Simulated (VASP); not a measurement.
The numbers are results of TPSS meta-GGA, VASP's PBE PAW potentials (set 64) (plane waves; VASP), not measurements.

The input files of a VASP run:

**POSCAR**
```
CdF2
1
    0.0000000000     2.6950000000     2.6950000000
    2.6950000000     0.0000000000     2.6950000000
    2.6950000000     2.6950000000     0.0000000000
Cd F
1 2
Direct
  0.0000000000   0.0000000000   0.0000000000
  0.2500000000   0.2500000000   0.2500000000
  0.7500000000   0.7500000000   0.7500000000
```

### KPOINTS
```
Regular mesh
0
gamma
 7 7 7
```

**INCAR**
```
ALGO = Normal
EDIFF = 1E-6
EDIFFG = -0.02
ENCUT = 520
IBRION = 2
ISIF = 3
ISMEAR = 0
LASPH = T
LCHARG = F
LMAXMIX = 4
LMIXTAU = T
LREAL = F
LWAVE = F
METAGGA = TPSS
NELM = 100
NSW = 60
PREC = Accurate
SIGMA = 0.05
SYSTEM = CdF2
```

POTCAR, in this order: Cd F (PBE.64 set). Program: vasp_std.

Output of the run:

**OSZICAR**
```
       N       E                     dE             d eps       ncg     rms          rms(c)
DAV:   1     0.217056882913E+03    0.21706E+03   -0.15607E+04   696   0.156E+03
DAV:   2     0.453152440207E+01   -0.21253E+03   -0.20694E+03   803   0.418E+02
DAV:   3    -0.485399560402E+01   -0.93855E+01   -0.93630E+01   727   0.100E+02
DAV:   4    -0.490067988507E+01   -0.46684E-01   -0.46676E-01   798   0.693E+00
DAV:   5    -0.490081434774E+01   -0.13446E-03   -0.13446E-03   732   0.324E-01    0.140E+01
DAV:   6    -0.263574896785E+02   -0.21457E+02   -0.17204E+02   684   0.185E+02    0.134E+01
DAV:   7    -0.255394072035E+02    0.81808E+00   -0.13404E+00   685   0.207E+01    0.104E+01
DAV:   8    -0.244131516448E+02    0.11263E+01   -0.13940E+01   685   0.519E+01    0.517E+00
DAV:   9    -0.247361452689E+02   -0.32299E+00   -0.27921E+00   739   0.239E+01    0.120E+00
DAV:  10    -0.245945534159E+02    0.14159E+00   -0.10096E+00   819   0.166E+01    0.215E+00
DAV:  11    -0.245089140994E+02    0.85639E-01   -0.23686E-01   682   0.551E+00    0.103E+00
DAV:  12    -0.245031301765E+02    0.57839E-02   -0.49356E-02   691   0.214E+00    0.312E-01
DAV:  13    -0.244950159307E+02    0.81142E-02   -0.22587E-02   756   0.210E+00    0.238E-01
DAV:  14    -0.245029637445E+02   -0.79478E-02   -0.45611E-03   682   0.974E-01    0.775E-02
DAV:  15    -0.245033864728E+02   -0.42273E-03   -0.14964E-03   684   0.393E-01    0.278E-02
DAV:  16    -0.245037648660E+02   -0.37839E-03   -0.18242E-04   702   0.175E-01    0.292E-02
DAV:  17    -0.245037573802E+02    0.74859E-05   -0.89917E-05   698   0.108E-01    0.262E-02
DAV:  18    -0.245037804935E+02   -0.23113E-04   -0.54719E-05   690   0.734E-02    0.860E-03
DAV:  19    -0.245037858419E+02   -0.53484E-05   -0.75680E-06   698   0.309E-02    0.494E-03
DAV:  20    -0.245037848231E+02    0.10189E-05   -0.90163E-07   548   0.126E-02    0.363E-03
DAV:  21    -0.245037869224E+02   -0.20994E-05   -0.13663E-07   504   0.443E-03    0.119E-03
DAV:  22    -0.245037869716E+02   -0.49165E-07   -0.81397E-08   342   0.291E-03
   1 F= -.24503787E+02 E0= -.24503787E+02  d E =-.245038E+02
       N       E                     dE             d eps       ncg     rms          rms(c)
DAV:   1    -0.248576981220E+02   -0.35391E+00   -0.78316E+00   684   0.344E+01    0.480E+00
DAV:   2    -0.245238720593E+02    0.33383E+00   -0.12929E+00   690   0.110E+01    0.108E+00
DAV:   3    -0.245139195260E+02    0.99525E-02   -0.59467E-02   680   0.458E+00    0.118E+00
DAV:   4    -0.245112743463E+02    0.26452E-02   -0.10062E-02   683   0.134E+00    0.833E-01
DAV:   5    -0.244924252863E+02    0.18849E-01   -0.85885E-03   680   0.107E+00    0.761E-02
DAV:   6    -0.245117000264E+02   -0.19275E-01   -0.66716E-03   680   0.900E-01    0.460E-02
DAV:   7    -0.245123221160E+02   -0.62209E-03   -0.41671E-04   734   0.190E-01    0.150E-02
DAV:   8    -0.245123062205E+02    0.15896E-04   -0.38886E-05   686   0.612E-02    0.688E-03
DAV:   9    -0.245123321759E+02   -0.25955E-04   -0.19689E-05   764   0.467E-02    0.337E-03
DAV:  10    -0.245123331146E+02   -0.93873E-06   -0.11286E-06   510   0.161E-02
   2 F= -.24512333E+02 E0= -.24512333E+02  d E =-.854614E-02
       N       E                     dE             d eps       ncg     rms          rms(c)
DAV:   1    -0.245394163118E+02   -0.27084E-01   -0.57612E-01   684   0.919E+00    0.127E+00
DAV:   2    -0.245141666723E+02    0.25250E-01   -0.97326E-02   692   0.299E+00    0.276E-01
DAV:   3    -0.245136217580E+02    0.54491E-03   -0.44105E-03   680   0.136E+00    0.284E-01
DAV:   4    -0.245134627026E+02    0.15906E-03   -0.81024E-04   680   0.382E-01    0.203E-01
DAV:   5    -0.245122245337E+02    0.12382E-02   -0.71643E-04   696   0.324E-01    0.250E-02
DAV:   6    -0.245135730988E+02   -0.13486E-02   -0.53500E-04   680   0.261E-01    0.150E-02
DAV:   7    -0.245136284541E+02   -0.55355E-04   -0.42562E-05   694   0.631E-02    0.423E-03
DAV:   8    -0.245136280556E+02    0.39844E-06   -0.23098E-06   705   0.167E-02
   3 F= -.24513628E+02 E0= -.24513628E+02  d E =-.984108E-02
```

OUTCAR:
```
------------------------ aborting loop because EDIFF is reached ----------------------------------------
  FORCE on cell =-STRESS in cart. coord.  units (eV):
  Direction    XX          YY          ZZ          XY          YZ          ZX
  --------------------------------------------------------------------------------------
  Total        0.0003336      0.0003336      0.0003336     -0.0000000      0.0000000      0.0000000
  in kB        0.0132996      0.0132996      0.0132996     -0.0000000      0.0000000      0.0000000
  external PRESSURE =       0.0132996 kB  Pullay stress =       0.0000000 kB
  volume of cell :       40.19
      direct lattice vectors                 reciprocal lattice vectors
     0.000000000  2.718771596  2.718771596    -0.183906585  0.183906585  0.183906585
     2.718771596 -0.000000000  2.718771596     0.183906585 -0.183906585  0.183906585
     2.718771596  2.718771596 -0.000000000     0.183906585  0.183906585 -0.183906585
 POSITION                                       TOTAL-FORCE (eV/Angst)
 -----------------------------------------------------------------------------------
      0.00000      0.00000      0.00000         0.000000      0.000000     -0.000000
      1.35939      1.35939      1.35939         0.000000      0.000000      0.000000
      4.07816      4.07816      4.07816        -0.000000     -0.000000     -0.000000
 -----------------------------------------------------------------------------------
    total drift:                               -0.000000     -0.000000      0.000000
  FREE ENERGIE OF THE ION-ELECTRON SYSTEM (eV)
  ---------------------------------------------------
  free  energy   TOTEN  =       -24.5136280556 eV

  energy  without entropy=      -24.5136280556  energy(sigma->0) =      -24.51362806

 reached required accuracy - stopping structural energy minimisation
```
(Selected blocks of OUTCAR.)

**CONTCAR**
```
CdF2
   1.00000000000000
     0.0000000000000000    2.7187715962702241    2.7187715962702241
     2.7187715962702241   -0.0000000000000000    2.7187715962702241
     2.7187715962702241    2.7187715962702241   -0.0000000000000000
  Cd              F
     1     2
Direct
     0.0000000000000000    0.0000000000000000    0.0000000000000000
     0.2500000000000000    0.2500000000000000    0.2500000000000000
     0.7500000000000000    0.7500000000000000    0.7500000000000000
```

Energy and stress use the plane-wave basis of the starting cell.

The compound is CdF2 in the fluorite structure. This run relaxes it. Symmetry was kept, so distortions that lower it aren't found.
